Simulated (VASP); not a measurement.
Write the native input for VASP 6.6.1 that does the following.

```
Task                   : single point
Functional             : r2SCAN
Potentials or basis    : VASP PAW PBE potentials, release 64 (O, Ni_sv_GW, Fe_sv)
Cutoff                 : 660 eV
k mesh                 : 5 × 5 × 5
Occupations            : fermi-dirac, width 0.1 eV
Spin                   : no spin polarisation
Dipole correction      : no
Further INCAR settings : ALGO = Normal; EDIFF = 1e-06; NBANDS = 63
```

The system is FeNiO3.

```
O Ni Fe
1.0
     2.26236   -4.33486    0.00000
     0.00000    2.75778   -4.03780
     3.02179    4.33486    0.00000
O Ni Fe
6 2 2
Cartesian
  3.2236 2.7717 -3.1697
  2.5110 2.1792 -0.3028
  4.1173 0.1908 -1.8978
  2.0605 -0.0140 -0.8681
  2.7731 0.5786 -3.7350
  1.1669 2.5670 -2.1400
  1.6085 3.5973 -3.4644
  3.6756 -0.8395 -0.5734
  0.9656 0.5039 -2.6165
  4.3186 2.2539 -1.4213
```

The input as run:

POSCAR

```
FeNiO3
1.0
    2.2623583300     -4.3348552900      0.0000000000
    0.0000000000      2.7577846800     -4.0378046000
    3.0217889500      4.3348552900      0.0000000000
O Ni Fe
6 2 2
Direct
    0.5300000000      0.7850000000      0.6700000000
    0.2150000000      0.0750000000      0.6700000000
    0.9250000000      0.4700000000      0.6700000000
    0.4700000000      0.2150000000      0.3300000000
    0.7850000000      0.9250000000      0.3300000000
    0.0750000000      0.5300000000      0.3300000000
    0.1420000000      0.8580000000      0.4260000000
    0.8580000000      0.1420000000      0.5740000000
    0.3520000000      0.6480000000      0.0560000000
    0.6480000000      0.3520000000      0.9440000000
```

INCAR.step1

```
ALGO     = Normal         # electronic algorithm
EDIFF    = 1E-5           # SCF threshold, eV
ENCUT    = 660            # plane-wave cutoff, eV
GGA      = PE             # functional
GGA_COMPAT= False        
ISMEAR   = -1             # smearing method
LASPH    = True           # aspherical terms in the spheres
LCHARG   = False          # write CHGCAR
LREAL    = False          # projectors in reciprocal space
LWAVE    = True           # write WAVECAR
NBANDS   = 63             # bands
NELM     = 120            # most SCF steps
PREC     = Accurate       # precision mode
SIGMA    = 0.1            # smearing width, eV
```

INCAR.step2

```
ALGO     = Normal         # electronic algorithm
EDIFF    = 1E-6           # SCF threshold, eV
ENCUT    = 660            # plane-wave cutoff, eV
GGA_COMPAT= False        
ISIF     = 2              # what is computed and relaxed
ISMEAR   = -1             # smearing method
ISTART   = 1            
LASPH    = True           # aspherical terms in the spheres
LCHARG   = False          # write CHGCAR
LMIXTAU  = True         
LREAL    = False          # projectors in reciprocal space
LWAVE    = False          # write WAVECAR
METAGGA  = R2SCAN         # meta-GGA
NBANDS   = 63             # bands
NELM     = 120            # most SCF steps
PREC     = Accurate       # precision mode
SIGMA    = 0.1            # smearing width, eV
```

KPOINTS

```
k-points
0
Gamma
  5 5 5
```

Potentials or basis: VASP PAW PBE potentials, release 64 (O, Ni_sv_GW, Fe_sv).

Run with:

```sh
$ cat potpaw_PBE.64/O/POTCAR potpaw_PBE.64/Ni_sv_GW/POTCAR potpaw_PBE.64/Fe_sv/POTCAR > POTCAR
$ cp INCAR.step1 INCAR
$ mpirun -np 1 vasp_std > vasp.out
$ cp INCAR.step2 INCAR
$ mpirun -np 1 vasp_std > vasp.out
```

Results of the run:

The pressure is 8.2 GPa. The largest force is 7.629 eV/Å.

Caveat: the cell stands under pressure; the PAW data sets were made with another functional, which shifts forces and pressure a little; the run has no spin polarisation.

Run time: 21 min on 1 thread of Intel(R) Xeon(R) 6975P-C (Granite Rapids), with other jobs on the host, peak memory 0.41 GiB.
